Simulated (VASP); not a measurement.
Given:

```
CELL_PARAMETERS angstrom
      0.00000     2.91938     2.87437
      3.00097     0.00000     2.87437
      3.00097     2.91938     0.00000
ATOMIC_POSITIONS crystal
  In 0.00000 0.00000 0.00000
  P  0.23676 0.26324 0.26324
```

All values below come from PBE GGA, VASP's PBE PAW potentials (set 64) (plane waves; VASP). Settings: 400 eV cut-off, 7×7×7 Γ-centred mesh, Gaussian smearing of 0.050 eV, potentials In_d P.

**Question.** Give the stress tensor in GPa (positive for a compressed cell).

**Answer.** 
```
 2.19   0.00   0.00
 0.00   3.66  -2.20
 0.00  -2.20   4.18
```
The pressure is its mean diagonal, 3.34 GPa.

The compound is InP in the zinc blende structure. The cell was not relaxed at this level, atoms are displaced from their ideal sites.
